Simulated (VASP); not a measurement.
These are PBE GGA, VASP's PBE PAW potentials (set 64) (plane waves; VASP 6.6.1) values and carry that method's errors.

The input files of a VASP run:

**KPOINTS**
```
Automatic mesh
0
Gamma
4 3 1
0 0 0
```

### POSCAR
```
KBr(110) slab
1
    4.7413196427     0.0000000000     0.0000000000
    0.0000000000     6.7052381914     0.0000000000
    0.0000000000     0.0000000000    24.7218169931
K Br
4 4
Direct
  0.0000000000   0.0000000000   0.3627192650
  0.5000000000   0.5000000000   0.4475241764
  0.0000000000   0.0000000000   0.5524758236
  0.5000000000   0.5000000000   0.6372807350
  0.5000000000   0.0000000000   0.4513867172
  0.0000000000   0.5000000000   0.3569123138
  0.5000000000   0.0000000000   0.6430876862
  0.0000000000   0.5000000000   0.5486132828
```

**INCAR**
```
! general
SYSTEM  = KBr(110) slab
PREC    = Normal
ENCUT   = 400   ! plane-wave cut-off (eV)
LREAL   = .False.   ! projection in real space or not
LASPH   = .True.   ! aspherical one-centre terms

! electronic loop
EDIFF   = 1E-6   ! SCF stop (eV)
NELM    = 100   ! most electronic steps
NELMIN  = 4
ALGO    = Normal   ! blocked Davidson
LMAXMIX = 4

! smearing
ISMEAR  = 0
SIGMA   = 0.05

! functional
GGA     = PE

! output
LWAVE   = .False.
LCHARG  = .False.
LORBIT  = 11   ! lm-projected
LVHAR   = .True.

! other
LDIPOL  = .True.
IDIPOL  = 3
DIPOL   = 0.5 0.5 0.5
```

POTCAR, in this order: K_sv Br (PBE.64 set). Program: vasp_std. Read from the step before: WAVECAR.

Q: Estimate the energy per atom (σ→0), band gap (on the k-mesh).

A: 
```json
{
  "energy per atom (σ→0)": "-290.0 kJ/mol-atom",
  "band gap (on the k-mesh)": "3.82 eV"
}
```

**OSZICAR**
```
       N       E                     dE             d eps       ncg     rms          rms(c)
DAV:   1    -0.240486915810E+02   -0.24049E+02   -0.16247E-06   372   0.368E-03    0.598E-04
DAV:   2    -0.240486915894E+02   -0.84092E-08   -0.12351E-07   330   0.155E-03    0.324E-04
DAV:   3    -0.240486915901E+02   -0.71304E-09   -0.38601E-08   336   0.836E-04    0.203E-04
DAV:   4    -0.240486915847E+02    0.54069E-08   -0.25177E-08   336   0.689E-04
   1 F= -.24048692E+02 E0= -.24048692E+02  d E =-.191429E-20
```

The cell is a thin slab with vacuum, built from KBr (rock salt): (110) face.
